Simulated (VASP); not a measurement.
All values below come from PBE GGA, VASP's PBE PAW potentials (set 64) (plane waves; VASP 6.6.1).

The input files of a VASP run:

**POSCAR**
```
LiCl
1
    0.0000000000     2.5421200000     2.5421200000
    2.5421200000     0.0000000000     2.5421200000
    2.5421200000     2.5421200000     0.0000000000
Li Cl
1 1
Direct
 -0.0078920000  -0.0059470000  -0.0052940000
  0.5078920000   0.5059470000   0.5052940000
```

### KPOINTS
```
Automatic mesh
0
Gamma
8 8 8
0 0 0
```

**INCAR**
```
# general
SYSTEM = LiCl
PREC   = Accurate
ENCUT  = 400
LREAL  = .False.
LASPH  = .True.

# electronic loop
EDIFF  = 1E-6
NELM   = 100
ALGO   = Normal

# smearing
ISMEAR = -1
SIGMA  = 0.05

# functional
GGA    = PE

# ions
ISIF   = 2

# output
LWAVE  = .False.
LCHARG = .False.
```

POTCAR, in this order: Li_sv Cl (PBE.64 set). Program: vasp_std.

The resulting files:

OUTCAR:
```
 ion  position               nearest neighbor table
   1  0.992  0.994  0.995-   2 2.47   2 2.48   2 2.49   2 2.60   2 2.61   2 2.61
   2  0.508  0.506  0.505-   1 2.47   1 2.48   1 2.49   1 2.60   1 2.61   1 2.61
  LATTYP: Found a face centered cubic cell.
 ALAT       =     5.0842400000
 Subroutine PRICEL returns:
 Original cell was already a primitive cell.
 Subroutine GETGRP returns: Found  1 space group operations
The static configuration has the point symmetry C_1 .
The dynamic configuration has the point symmetry C_1 .
 Subroutine INISYM returns: Found  1 space group operations
 Subroutine IBZKPT returns following result:
 Found    260 irreducible k-points:

 Following reciprocal coordinates:
            Coordinates               Weight
  0.000000  0.000000  0.000000      1.000000
  0.125000  0.000000  0.000000      2.000000
  0.000000  0.125000  0.000000      2.000000
  0.000000  0.000000  0.125000      2.000000
  0.125000  0.125000  0.125000      2.000000
  0.250000  0.000000  0.000000      2.000000
  0.000000  0.250000  0.000000      2.000000
  0.000000  0.000000  0.250000      2.000000
  0.250000  0.250000  0.250000      2.000000
  0.375000  0.000000  0.000000      2.000000
  0.000000  0.375000  0.000000      2.000000
  0.000000  0.000000  0.375000      2.000000
  0.375000  0.375000  0.375000      2.000000
  0.500000  0.000000  0.000000      1.000000
  0.000000  0.500000  0.000000      1.000000
  0.000000  0.000000  0.500000      1.000000
  0.500000  0.500000  0.500000      1.000000
  0.125000  0.125000  0.000000      2.000000
  0.000000  0.125000  0.125000      2.000000
  0.125000  0.000000  0.125000      2.000000
  0.250000  0.125000  0.000000      2.000000
  0.000000  0.250000  0.125000      2.000000
  0.125000  0.000000  0.250000      2.000000
  0.125000  0.125000 -0.125000      2.000000
...
```

**OSZICAR**
```
       N       E                     dE             d eps       ncg     rms          rms(c)
DAV:   1     0.369480931766E+02    0.36948E+02   -0.36433E+03  4688   0.846E+02
DAV:   2    -0.584275650571E+01   -0.42791E+02   -0.41229E+02  6177   0.151E+02
DAV:   3    -0.745032651794E+01   -0.16076E+01   -0.16055E+01  5849   0.344E+01
DAV:   4    -0.748675857391E+01   -0.36432E-01   -0.36393E-01  6975   0.509E+00
DAV:   5    -0.748711055592E+01   -0.35198E-03   -0.35197E-03  5979   0.467E-01    0.245E+00
DAV:   6    -0.740918988809E+01    0.77921E-01   -0.17726E-01  5117   0.246E+00    0.174E+00
DAV:   7    -0.741404431546E+01   -0.48544E-02   -0.59094E-02  6086   0.159E+00    0.941E-01
DAV:   8    -0.741881245121E+01   -0.47681E-02   -0.95608E-03  5193   0.807E-01    0.145E-01
DAV:   9    -0.741880282180E+01    0.96294E-05   -0.36272E-04  5855   0.171E-01    0.421E-02
DAV:  10    -0.741887326558E+01   -0.70444E-04   -0.96494E-05  5160   0.889E-02    0.153E-02
DAV:  11    -0.741887580255E+01   -0.25370E-05   -0.62328E-06  6902   0.239E-02    0.619E-03
DAV:  12    -0.741887590353E+01   -0.10099E-06   -0.34506E-07  3158   0.560E-03
   1 F= -.74188759E+01 E0= -.74188759E+01  d E =-.182518E-10
```

File OUTCAR:
```
------------------------ aborting loop because EDIFF is reached ----------------------------------------
  FORCE on cell =-STRESS in cart. coord.  units (eV):
  Direction    XX          YY          ZZ          XY          YZ          ZX
  --------------------------------------------------------------------------------------
  Total        0.0612642      0.0739924      0.0787435     -0.0027676     -0.0036174     -0.0029555
  in kB        2.9874418      3.6081095      3.8397856     -0.1349562     -0.1763950     -0.1441209
  external PRESSURE =       3.4784456 kB  Pullay stress =       0.0000000 kB
  volume of cell :       32.86
      direct lattice vectors                 reciprocal lattice vectors
     0.000000000  2.542120000  2.542120000    -0.196686230  0.196686230  0.196686230
     2.542120000  0.000000000  2.542120000     0.196686230 -0.196686230  0.196686230
     2.542120000  2.542120000  0.000000000     0.196686230  0.196686230 -0.196686230
  FREE ENERGIE OF THE ION-ELECTRON SYSTEM (eV)
  ---------------------------------------------------
  free  energy   TOTEN  =        -7.4188759035 eV

  energy  without entropy=       -7.4188759035  energy(sigma->0) =       -7.41887590
```
(Selected blocks of OUTCAR.)

At this cut-off the stress carries a Pulay error, which pulls relaxed volumes low.

The structure comes from a computed database's LiCl entry; how it stands against other phases isn't given here. The cell was not relaxed at this level, atoms are displaced from their ideal sites.
